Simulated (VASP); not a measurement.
## TiBrF3: relaxation of cell and atoms with PBE

The system is TiBrF3.

```xyz
10
Lattice="-3.0015 3.0015 3.9989 3.0015 -3.0015 3.9989 3.0015 3.0015 -3.9989" Properties=species:S:1:pos:R:3 pbc="T T T"
Ti    0.0000    0.0000    1.9994
Ti    0.0000    0.0000    5.9983
Br    0.0000    3.0015    0.0000
Br    3.0015    0.0000    0.0000
F     0.0000    3.0015    1.9994
F     3.0015    0.0000    1.9994
F     1.3807    4.3822    0.0000
F     1.6208    1.3807    0.0000
F     1.6208   -1.3807    3.9989
F     1.3807    1.6208    3.9989
```

The cell was built by a generator and needn't be a form met in nature.

| Quantity | Value |
| --- | --- |
| Program | VASP 6.6.1 |
| Task | relaxation of cell and atoms |
| Functional | PBE |
| Potentials or basis | VASP PAW PBE potentials, release 64 (Ti_sv, Br, F) |
| Cutoff | 520 eV |
| k mesh | 3 × 3 × 3 |
| Occupations | gaussian, width 0.15 eV |
| Spin | no spin polarisation |
| Further INCAR settings | PREC = Normal; LREAL = Auto; ALGO = Fast; EDIFF = 0.0001; IBRION = 2; EDIFFG = -0.08; NSW = 24; ISIF = 3 |

```yaml
Relaxed_volume: 18.80 Å³/atom
Relaxed_cell: a = 6.489 Å, b = 6.489 Å, c = 6.489 Å, α = 121.68°, β = 121.68°, γ = 87.11°
Space_group_after_relaxing_to_0.05_Å: I4/mcm (No. 140)
Energy_gained_by_relaxing: 316.0 meV/atom
Ionic_steps: 16
Pressure_after_relaxing: -0.4 GPa
Largest_force_after_relaxing: 0.063 eV/Å
Band_gap_on_the_k_mesh: none (metal or under the smearing width)
```

Forces on the atoms (eV/Å):
```
Ti   0.000  0.000  0.000
Ti   0.000  0.000  0.000
Br   0.000  0.000  0.000
Br   0.000  0.000  0.000
F    0.000  0.000  0.000
F    0.000  0.000  0.000
F    0.045  0.045  0.000
F   -0.045  0.045  0.000
F   -0.045 -0.045  0.000
F    0.045 -0.045  0.000
```

Stress tensor (GPa, compression positive):
```
-0.54  0.00  0.00
 0.00 -0.54  0.00
 0.00  0.00  0.01
```

The path:
```csv
step,energy change (eV),largest force (eV/Å),pressure (GPa),volume (Å³)
1,0.0000,0.0136,27.16,144.11
2,-2.4142,0.5144,-5.49,201.19
3,-2.6746,0.2576,1.07,182.37
4,-2.7987,0.4431,-0.76,185.54
5,-2.7992,0.4471,-0.15,184.51
6,-2.8619,0.5240,0.12,184.40
7,-3.0761,0.2414,0.88,184.00
8,-2.5475,2.6238,5.29,182.81
9,-3.1067,0.0340,1.03,183.87
10,-3.0984,0.5391,2.10,183.59
11,-3.1156,0.1830,1.57,183.76
12,-3.1402,0.3345,0.87,186.31
13,-3.1413,0.3687,0.80,186.85
14,-3.1539,0.1620,-0.20,188.24
15,-3.1548,0.1088,-0.51,188.68
16,-3.1595,0.0632,-0.36,188.01
```

Final structure:
```yaml
crystal:
  lattice:
    - [-3.16151, 3.16151, 4.70242]
    - [3.16151, -3.16151, 4.70242]
    - [3.16151, 3.16151, -4.70242]
  atoms:
    - { symbol: Ti, position: [0.25000, 0.25000, 0.00000] }
    - { symbol: Ti, position: [0.75000, 0.75000, 0.00000] }
    - { symbol: Br, position: [0.50000, 0.00000, 0.50000] }
    - { symbol: Br, position: [0.00000, 0.50000, 0.50000] }
    - { symbol: F, position: [0.75000, 0.25000, 0.50000] }
    - { symbol: F, position: [0.25000, 0.75000, 0.50000] }
    - { symbol: F, position: [0.71857, 0.21857, 0.93714] }
    - { symbol: F, position: [0.21857, 0.28143, 0.50000] }
    - { symbol: F, position: [0.28143, 0.78143, 0.06286] }
    - { symbol: F, position: [0.78143, 0.71857, 0.50000] }
```

Levels at points of the mesh, in eV from the Fermi level:
| k point | band 36 | band 37 | band 38 | band 39 | band 40 | band 41 | band 42 | band 43 | band 44 | band 45 |
| --- | --- | --- | --- | --- | --- | --- | --- | --- | --- | --- |
| (0.00, 0.00, 0.00) | -2.40 | -2.40 | -0.49 | -0.35 | -0.29 | 0.15 | 0.15 | 0.15 | 0.19 | 0.19 |

Run time: 11 min on 1 thread of Intel(R) Xeon(R) Platinum 8488C (Sapphire Rapids), with other jobs on the host, peak memory 0.23 GiB.

Caveat: the k mesh is coarse (spacing up to 0.49 Å⁻¹), so the values aren't converged; the volume moved by over 15 % at a fixed basis, so the end points are rough; semilocal functionals often make such compounds metallic where correlation or magnetic order opens a gap, which also shifts bond lengths; the relaxation stopped at a loose force limit of 0.08 eV/Å, so its end isn't a converged minimum.
